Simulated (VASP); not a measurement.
# ScIn (F-43m) in VASP: a series of runs

ScIn is run at these levels: PBEsol; tasks: single point, relaxation of cell and atoms.

Everything below comes from runs of VASP 6.6.1. Logs are shortened: lines on timing, memory, paths and dates and some standing lists are left out, and cuts for length are marked.

### Step 1. The cell of the first run

It takes space group F-43m (No. 216, cubic). Conventional cell: a = 6.548 Å, b = 6.548 Å, c = 6.548 Å, α = 90.00°, β = 90.00°, γ = 90.00°. Sc (site symmetry -43m) has 4 In at 2.84 Å within 3.7 Å. In (site symmetry -43m) has 4 Sc at 2.84 Å within 3.7 Å.

### Step 2. Single point, PBEsol

Contents of INCAR:

```
PREC = Accurate
ENCUT = 500
EDIFF = 1E-6
ISMEAR = 1
SIGMA = 0.1
LREAL = F
LASPH = T
NELM = 120
ALGO = Normal
ISIF = 2
LWAVE = F
LCHARG = T
GGA = PS
LELF = T
LVHAR = T
NBANDS = 19
GGA_COMPAT = F
```

Contents of KPOINTS:

```
regular mesh
0
Gamma
  5 5 5
```

Contents of POSCAR:

```
ScIn
1.0
    0.0000000000      3.2742055281      3.2742055281
    3.2742055281      0.0000000000      3.2742055281
    3.2742055281      3.2742055281      0.0000000000
Sc In
1 1
Direct
    0.0000000000      0.0000000000      0.0000000000
    0.2500000000      0.2500000000      0.2500000000
```

Potentials or basis: VASP PAW PBE potentials, release 64 (Sc_sv, In_d).

The run is started by

```console
$ cat potpaw_PBE.64/Sc_sv/POTCAR potpaw_PBE.64/In_d/POTCAR > POTCAR
$ mpirun -np 1 vasp_std > vasp.out
```

OUTCAR:

```text
PREC = Accurate
   ENCUT = 500
   EDIFF = 1E-6
   ISMEAR = 1
   LREAL = F
   LASPH = T
   NELM = 120
   ISIF = 2
   GGA = PS

 ion  position               nearest neighbor table
   1  0.000  0.000  0.000-   2 2.84   2 2.84   2 2.84   2 2.84
   2  0.250  0.250  0.250-   1 2.84   1 2.84   1 2.84   1 2.84

  LATTYP: Found a face centered cubic cell.
 ALAT       =     6.5484110562

  Lattice vectors:

 A1 = (   0.0000000000,   3.2742055281,   3.2742055281)
 A2 = (   3.2742055281,   0.0000000000,   3.2742055281)
 A3 = (   3.2742055281,   3.2742055281,   0.0000000000)

Analysis of symmetry for initial positions (statically):
=====================================================================
 Subroutine PRICEL returns:
 Original cell was already a primitive cell.

 Routine SETGRP: Setting up the symmetry group for a
 face centered cubic supercell.

 Subroutine GETGRP returns: Found 24 space group operations
 (whereof 24 operations were pure point group operations)
 out of a pool of 48 trial point group operations.

The static configuration has the point symmetry T_d .

Analysis of symmetry for dynamics (positions and initial velocities):
=====================================================================
 Subroutine PRICEL returns:
 Original cell was already a primitive cell.

 Routine SETGRP: Setting up the symmetry group for a
 face centered cubic supercell.

 Subroutine GETGRP returns: Found 24 space group operations
 (whereof 24 operations were pure point group operations)
 out of a pool of 48 trial point group operations.

The dynamic configuration has the point symmetry T_d .

 Subroutine INISYM returns: Found 24 space group operations
 (whereof 24 operations are pure point group operations),
 and found     1 'primitive' translations

----------------------------------------------------------------------------------------

                                     Primitive cell

  volume of cell :      70.2017

  direct lattice vectors                    reciprocal lattice vectors
     0.000000000  3.274205528  3.274205528    -0.152708801  0.152708801  0.152708801
     3.274205528  0.000000000  3.274205528     0.152708801 -0.152708801  0.152708801
     3.274205528  3.274205528  0.000000000     0.152708801  0.152708801 -0.152708801

  length of vectors
     4.630425864  4.630425864  4.630425864     0.264499402  0.264499402  0.264499402

  position of ions in fractional coordinates (direct lattice)
     0.000000000  0.000000000  0.000000000
     0.250000000  0.250000000  0.250000000

  ion indices of the primitive-cell ions
   primitive index   ion index
                 1           1
                 2           2

----------------------------------------------------------------------------------------

 KPOINTS: regular mesh

Automatic generation of k-mesh.
 Grid dimensions read from file:
 generate k-points for:    5    5    5

 Generating k-lattice:

  Cartesian coordinates                     Fractional coordinates (reciprocal lattice)
    -0.030541760  0.030541760  0.030541760     0.200000000  0.000000000  0.000000000
     0.030541760 -0.030541760  0.030541760     0.000000000  0.200000000  0.000000000
     0.030541760  0.030541760 -0.030541760     0.000000000  0.000000000  0.200000000

  Length of vectors
     0.052899880  0.052899880  0.052899880

  Shift w.r.t. Gamma in fractional coordinates (k-lattice)
     0.000000000  0.000000000  0.000000000

 Subroutine IBZKPT returns following result:
 ===========================================

 Found     10 irreducible k-points:

 Following reciprocal coordinates:
            Coordinates               Weight
  0.000000  0.000000  0.000000      1.000000
  0.200000  0.000000  0.000000      8.000000
  0.400000  0.000000  0.000000      8.000000
  0.200000  0.200000  0.000000      6.000000
  0.400000  0.200000  0.000000     24.000000
 -0.400000  0.200000  0.000000     24.000000
 -0.200000  0.200000  0.000000     12.000000
  0.400000  0.400000  0.000000      6.000000
 -0.400000  0.400000  0.000000     12.000000
 -0.400000  0.400000  0.200000     24.000000
   k-points           NKPTS =     10   k-points in BZ     NKDIM =     10   number of bands    NBANDS=     19
   number of dos      NEDOS =    301   number of ions     NIONS =      2
   total plane-waves  NPLWV =  46656
   dimension x,y,z NGX =    36 NGY =   36 NGZ =   36
   dimension x,y,z NGXF=    72 NGYF=   72 NGZF=   72
   ions per type =               1   1
   NGX,Y,Z   is equivalent  to a cutoff of  12.93, 12.93, 12.93 a.u.
   NGXF,Y,Z  is equivalent  to a cutoff of  25.85, 25.85, 25.85 a.u.
 SYSTEM =  unknown system
   PREC   = accura    normal or accurate (medium, high low for compatibility)
   ISTART =      0    job   : 0-new  1-cont  2-samecut
   ICHARG =      2    charge: 1-file 2-atom 10-const
   ISPIN  =      1    spin polarized calculation?
   LNONCOLLINEAR =      F non collinear calculations
   LSORBIT =      F    spin-orbit coupling
   LASPH  =      T    aspherical Exc in radial PAW
   ENCUT  =  500.0 eV  36.75 Ry    6.06 a.u.   8.44  8.44  8.44*2*pi/ulx,y,z
   NELM   =    120;   NELMIN=  2; NELMDL= -5     # of ELM steps
   EDIFF  = 0.1E-05   stopping-criterion for ELM
   LREAL  =      F    real-space projection
   EDIFFG = 0.1E-04   stopping-criterion for IOM
   NSW    =      0    number of steps for IOM
   IBRION =     -1    ionic relax: 0-MD 1-quasi-New 2-CG
   NFREE  =      0    steps in history (QN), initial steepest desc. (CG)
   ISIF   =      2    stress and relaxation
   ISYM   =      2    0-nonsym 1-usesym 2-fastsym
   POTIM  = 0.5000    time-step for ionic-motion
   TEBEG  =    0.0;   TEEND  =   0.0 temperature during run
   PSTRESS=    0.0 pullay stress
   NELECT =      24.0000    total number of electrons
   NUPDOWN=      -1.0000    fix difference up-down
   EMIN   =  10.00;   EMAX   =-10.00  energy-range for DOS
   EFERMI =   0.00;   METHOD = LEGACY
   ISMEAR =     1;   SIGMA  =   0.10  broadening in eV -4-tet -1-fermi 0-gaus
   EFERMI_NEDOS =   21; number of points for ismear=-14 and -15
   IALGO  =     38    algorithm
   IMIX   =      4    mixing-type and parameters
     AMIX     =   0.40;   BMIX     =  1.00
     AMIX_MAG =   1.60;   BMIX_MAG =  1.00
  volume/ion in A,a.u.               =      35.10       236.87
  Fermi-wavevector in a.u.,A,eV,Ry     =   1.144711  2.163191 17.828584  1.310364
  Thomas-Fermi vector in A             =   2.281402
   LORBIT       =      0    0 simple, 1 ext, 2 COOP (PROOUT), +10 PAW based schemes
   GGA     = PS    functional components
   LHFCALC =     F    Hartree Fock is set to
   AEXX    =    0.0000 exact exchange contribution
   IVDW    =     0    specifies the selected vdW correction
   LEPSILON=     F    determine dielectric tensor
   LRPA    =     F    only Hartree local field effects (RPA)
 non-spin polarized calculation
 Methfessel and Paxton  Order N= 1 SIGMA  =   0.10
  energy-cutoff  :      500.00
  volume of cell :       70.20
 maximum number of plane-waves:      1807
 NGX is ok and might be reduce to    36
   NGX = 17   NGY = 17   NGZ = 17

 number of electron      23.9999995 magnetization

 Free energy of the ion-electron system (eV)
  ---------------------------------------------------
  ext. energy  EPLUGINS =         0.00000000
  ---------------------------------------------------
  free energy    TOTEN  =        -7.90888412 eV

  energy without entropy =       -7.91121903  energy(sigma->0) =       -7.90966242

 E-fermi :   2.8348     XC(G=0):  -8.6171

 val. band max:        2.8073292238   @ k =   0.2000   0.2000   0.0000
 cond. band min:       2.8616285920   @ k =   0.4000   0.0000   0.0000
 fundamental gap:      0.0542993682
 Fermi energy:         2.8347503154

 k-point     1 :       0.0000    0.0000    0.0000
  band No.  band energies     occupation
      1     -47.1145      2.00000
      2     -25.8407      2.00000
      3     -25.8407      2.00000
      4     -25.8407      2.00000
      5     -11.3867      2.00000
      6     -11.3867      2.00000
[... 11 lines left out ...]
     18       8.9105      0.00000
     19       8.9110      0.00000

 k-point     2 :       0.2000    0.0000    0.0000
  band No.  band energies     occupation
      1     -47.1144      2.00000
      2     -25.8433      2.00000
      3     -25.8410      2.00000
      4     -25.8410      2.00000
      5     -11.3912      2.00000
      6     -11.3861      2.00000
[... 11 lines left out ...]
     18       7.9281      0.00000
     19       8.3472      0.00000

 k-point     3 :       0.4000    0.0000    0.0000
  band No.  band energies     occupation
      1     -47.1141      2.00000
      2     -25.8474      2.00000
      3     -25.8414      2.00000
      4     -25.8414      2.00000
      5     -11.3991      2.00000
      6     -11.3845      2.00000
[... 11 lines left out ...]
     18       6.9272      0.00000
     19       8.3260      0.00000

 k-point     4 :       0.2000    0.2000    0.0000
  band No.  band energies     occupation
      1     -47.1143      2.00000
      2     -25.8435      2.00000
      3     -25.8414      2.00000
      4     -25.8414      2.00000
      5     -11.3963      2.00000
      6     -11.3840      2.00000
[... 11 lines left out ...]
     18       7.0360      0.00000
     19       8.2361      0.00000

 k-point     5 :       0.4000    0.2000    0.0000
  band No.  band energies     occupation
      1     -47.1141      2.00000
      2     -25.8464      2.00000
      3     -25.8424      2.00000
      4     -25.8419      2.00000
      5     -11.4005      2.00000
      6     -11.3857      2.00000
[... 11 lines left out ...]
     18       6.3002      0.00000
     19       8.5954      0.00000

 k-point     6 :      -0.4000    0.2000    0.0000
  band No.  band energies     occupation
      1     -47.1140      2.00000
      2     -25.8472      2.00000
      3     -25.8434      2.00000
      4     -25.8418      2.00000
      5     -11.3976      2.00000
      6     -11.3893      2.00000
[... 11 lines left out ...]
     18       6.3511      0.00000
     19       8.6533      0.00000

 k-point     7 :      -0.2000    0.2000    0.0000
  band No.  band energies     occupation
      1     -47.1142      2.00000
      2     -25.8453      2.00000
      3     -25.8425      2.00000
      4     -25.8412      2.00000
      5     -11.3946      2.00000
      6     -11.3866      2.00000
[... 11 lines left out ...]
     18       7.5367      0.00000
     19       9.1734      0.00000

 k-point     8 :       0.4000    0.4000    0.0000
  band No.  band energies     occupation
      1     -47.1140      2.00000
      2     -25.8478      2.00000
      3     -25.8425      2.00000
      4     -25.8425      2.00000
      5     -11.4095      2.00000
      6     -11.3798      2.00000
[... 11 lines left out ...]
     18       5.1644      0.00000
     19       8.2935      0.00000

 k-point     9 :      -0.4000    0.4000    0.0000
  band No.  band energies     occupation
      1     -47.1139      2.00000
      2     -25.8475      2.00000
      3     -25.8439      2.00000
      4     -25.8424      2.00000
      5     -11.4059      2.00000
      6     -11.3848      2.00000
[... 11 lines left out ...]
     18       5.3050      0.00000
     19       8.5292      0.00000

 k-point    10 :      -0.4000    0.4000    0.2000
  band No.  band energies     occupation
      1     -47.1140      2.00000
      2     -25.8466      2.00000
      3     -25.8443      2.00000
      4     -25.8424      2.00000
      5     -11.3997      2.00000
      6     -11.3900      2.00000
[... 11 lines left out ...]
     18       5.7879      0.00000
     19       9.7591      0.00000

------------------------ aborting loop because EDIFF is reached ----------------------------------------

  FORCE on cell =-STRESS in cart. coord.  units (eV):
  Direction    XX          YY          ZZ          XY          YZ          ZX
  --------------------------------------------------------------------------------------
  -------------------------------------------------------------------------------------
  Total        0.0001664      0.0001664      0.0001664      0.0000000      0.0000000      0.0000000
  in kB        0.0037977      0.0037977      0.0037977      0.0000000      0.0000000      0.0000000
  external PRESSURE =       0.0037977 kB  Pullay stress =       0.0000000 kB

 VOLUME and BASIS-vectors are now :
 -----------------------------------------------------------------------------
  energy-cutoff  :      500.00
  volume of cell :       70.20
      direct lattice vectors                 reciprocal lattice vectors
     0.000000000  3.274205528  3.274205528    -0.152708801  0.152708801  0.152708801
     3.274205528  0.000000000  3.274205528     0.152708801 -0.152708801  0.152708801
     3.274205528  3.274205528  0.000000000     0.152708801  0.152708801 -0.152708801

 POSITION                                       TOTAL-FORCE (eV/Angst)
 -----------------------------------------------------------------------------------
      0.00000      0.00000      0.00000         0.000000      0.000000     -0.000000
      1.63710      1.63710      1.63710        -0.000000     -0.000000      0.000000
 -----------------------------------------------------------------------------------
    total drift:                                0.000000      0.000000      0.000000

  FREE ENERGIE OF THE ION-ELECTRON SYSTEM (eV)
  ---------------------------------------------------
  free  energy   TOTEN  =        -7.9088841159 eV

  energy  without entropy=       -7.9112190310  energy(sigma->0) =       -7.90966242
```

Run time: 28 s. Hardware: 1 thread of Intel Xeon 8259CL, shared host; peak memory 0.2 GiB.

Results:

```yaml
Free_energy: -7.9089 eV
Pressure: 0.0 GPa
Band_gap_on_the_k_mesh: zero (band 12 reaches 3.24 eV, above the bottom of band 13 at 2.67 eV)
```

Caveat: the PAW data sets were made with another functional, which shifts forces and pressure a little; spin-orbit coupling is left out, which moves the levels of the heavy elements.

(Part 1 of 2 ends here.)
